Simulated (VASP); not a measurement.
All values below come from PBE GGA, VASP's PBE PAW potentials (set 64) (plane waves; VASP).

A VASP calculation is set up with these files.

### KPOINTS
```
kpoints
0
G
  16 16 16
```

INCAR:
```
SYSTEM = Ni
PREC = Accurate; ENCUT = 480; LREAL = F
LASPH = T
EDIFF = 1E-7; NELM = 100; ALGO = Normal
LMAXMIX = 4
ISMEAR = 1; SIGMA = 0.1
GGA = PE
ISPIN = 2; MAGMOM = 0.6
ISIF = 2
LWAVE = F; LCHARG = F; LORBIT = 10
```

POSCAR:
```
Ni
1.0
  0.0351267295   1.7563364750   1.7563364750
  1.7914632045   0.0000000000   1.7914632045
  1.7563364750   1.7563364750   0.0351267295
Ni
1
Direct
  0.0000000000   0.0000000000   0.0000000000
```

POTCAR, in this order: Ni (PBE.64 set). Program: vasp_std.

The resulting files:

OSZICAR:
```
       N       E                     dE             d eps       ncg     rms          rms(c)
DAV:   1     0.215427600648E+02    0.21543E+02   -0.46094E+03 22997   0.134E+03
DAV:   2    -0.608871649188E+01   -0.27631E+02   -0.26572E+02 22566   0.161E+02
DAV:   3    -0.648033599679E+01   -0.39162E+00   -0.39039E+00 25549   0.256E+01
DAV:   4    -0.648380481254E+01   -0.34688E-02   -0.34684E-02 25206   0.211E+00
DAV:   5    -0.648389288233E+01   -0.88070E-04   -0.88069E-04 25458   0.291E-01    0.995E+00
DAV:   6    -0.580690173190E+01    0.67699E+00   -0.16949E+01 23519   0.667E+01    0.593E+00
DAV:   7    -0.548174977708E+01    0.32515E+00   -0.28267E+00 23650   0.256E+01    0.192E+00
DAV:   8    -0.546618860223E+01    0.15561E-01   -0.20758E-02 32152   0.168E+00    0.934E-01
DAV:   9    -0.546386846122E+01    0.23201E-02   -0.17356E-03 33203   0.423E-01    0.252E-01
DAV:  10    -0.546334518833E+01    0.52327E-03   -0.68583E-04 30293   0.236E-01    0.320E-02
DAV:  11    -0.546334819784E+01   -0.30095E-05   -0.37291E-05 29070   0.784E-02    0.297E-02
DAV:  12    -0.546334885984E+01   -0.66200E-06   -0.91367E-07 25487   0.151E-02    0.139E-02
DAV:  13    -0.546334903602E+01   -0.17618E-06   -0.73902E-07 24257   0.113E-02    0.416E-03
DAV:  14    -0.546334886088E+01    0.17514E-06   -0.33594E-08 11560   0.334E-03    0.845E-04
DAV:  15    -0.546334877678E+01    0.84102E-07   -0.26122E-08 11442   0.215E-03
   1 F= -.54633488E+01 E0= -.54634418E+01  d E =0.279053E-03  mag=     0.5933
```

File OUTCAR:
```
------------------------ aborting loop because EDIFF is reached ----------------------------------------
  FORCE on cell =-STRESS in cart. coord.  units (eV):
  Direction    XX          YY          ZZ          XY          YZ          ZX
  --------------------------------------------------------------------------------------
  Total        0.0812981      0.0242570      0.0812981      0.0000000      0.0000000     -0.3541433
  in kB       12.0257353      3.5881253     12.0257353      0.0000000      0.0000000    -52.3853863
  external PRESSURE =       9.2131986 kB  Pullay stress =       0.0000000 kB
  volume of cell :       10.83
      direct lattice vectors                 reciprocal lattice vectors
     0.035126730  1.756336475  1.756336475    -0.290493359  0.284683492  0.290493359
     1.791463205  0.000000000  1.791463205     0.279101462 -0.284683492  0.279101462
     1.756336475  1.756336475  0.035126730     0.290493359  0.284683492 -0.290493359
 POSITION                                       TOTAL-FORCE (eV/Angst)
 -----------------------------------------------------------------------------------
      0.00000      0.00000      0.00000         0.000000      0.000000     -0.000000
 -----------------------------------------------------------------------------------
    total drift:                                0.000000     -0.000000      0.000000
  FREE ENERGIE OF THE ION-ELECTRON SYSTEM (eV)
  ---------------------------------------------------
  free  energy   TOTEN  =        -5.4633487768 eV

  energy  without entropy=       -5.4636278293  energy(sigma->0) =       -5.46344179

 total charge

# of ion       s       p       d       tot
------------------------------------------
    1        0.499   0.501   8.320   9.320

 magnetization (x)

# of ion       s       p       d       tot
------------------------------------------
    1       -0.007  -0.025   0.636   0.605
```
(Selected blocks of OUTCAR.)

The compound is Ni in the fcc structure. This cell was strained or had an atom moved on purpose.
